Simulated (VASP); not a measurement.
Data:

```
CELL_PARAMETERS angstrom
      1.27756    -2.21280     0.00000
      1.27756     2.21280     0.00000
      0.00000     0.00000     4.22543
ATOMIC_POSITIONS crystal
  B  0.66667 0.33333 0.50024
  B  0.33333 0.66667 0.00024
  N  0.66667 0.33333 0.87476
  N  0.33333 0.66667 0.37476
```

The numbers are results of PBE GGA, VASP's PBE PAW potentials (set 64) (plane waves; VASP), not measurements. Numerical set-up: 600 eV cut-off, 18×18×8 Γ-centred mesh, Gaussian smearing of 0.050 eV, potentials B N.

Each row applies one change to this cell, which was relaxed at other settings and keeps the small stress of the first row; at a fixed cut-off the stress holds a Pulay part, so it need not integrate to ΔE exactly. Stress is in GPa, positive when the cell is compressed; gaps are those on the k-mesh, and 0.00 means metallic.

| change | ΔE (meV/atom) | σxx | σyy | σzz | largest shear component, with its sign (GPa) | gap (eV) |
|---|---|---|---|---|---|---|
| none | 0.0 | -0.30 | -0.30 | -0.30 | 0.00 | 5.21 |
| shear strain γ_xy = +0.5 % with the ions relaxed | 0.2 | -0.29 | -0.28 | -0.31 | -1.99 | 5.19 |
| shear strain γ_xy = -0.5 % with the ions relaxed | 0.2 | -0.29 | -0.28 | -0.31 | 1.99 | 5.19 |
| shear strain γ_xy = +1.0 % with the ions relaxed | 0.7 | -0.28 | -0.24 | -0.31 | -3.98 | 5.17 |
| shear strain γ_xy = +1.5 % with the ions relaxed | 1.7 | -0.25 | -0.16 | -0.32 | -5.97 | 5.15 |
| shear strain γ_xy = -1.5 % with the ions relaxed | 1.7 | -0.25 | -0.16 | -0.32 | 5.97 | 5.15 |
| shear strain γ_xy = -2.0 % with the ions relaxed | (withheld) | (withheld) | (withheld) | (withheld) | (withheld) | (withheld) |
| shear strain γ_xy = +2.5 % with the ions relaxed | 4.6 | -0.19 | 0.09 | -0.34 | -9.95 | 5.11 |
| shear strain γ_xy = -2.5 % with the ions relaxed | 4.6 | -0.19 | 0.09 | -0.34 | 9.95 | 5.11 |
| shear strain γ_xy = +3.0 % with the ions relaxed | 6.7 | -0.14 | 0.26 | -0.35 | -11.93 | 5.09 |
| shear strain γ_xy = -3.0 % with the ions relaxed | 6.7 | -0.14 | 0.26 | -0.35 | 11.93 | 5.09 |

Task: What belongs in the gaps?

Result: 
- shear strain γ_xy = -2.0 % with the ions relaxed, ΔE (meV/atom): 3.0
- shear strain γ_xy = -2.0 % with the ions relaxed, σxx: -0.22
- shear strain γ_xy = -2.0 % with the ions relaxed, σyy: -0.05
- shear strain γ_xy = -2.0 % with the ions relaxed, σzz: -0.33
- shear strain γ_xy = -2.0 % with the ions relaxed, largest shear component, with its sign (GPa): 7.96
- shear strain γ_xy = -2.0 % with the ions relaxed, gap (eV): 5.13

Failed runs are left out, and for metals the shear rows, which the mesh's noise covers.

The compound is BN in the wurtzite structure, a metastable high-pressure form.
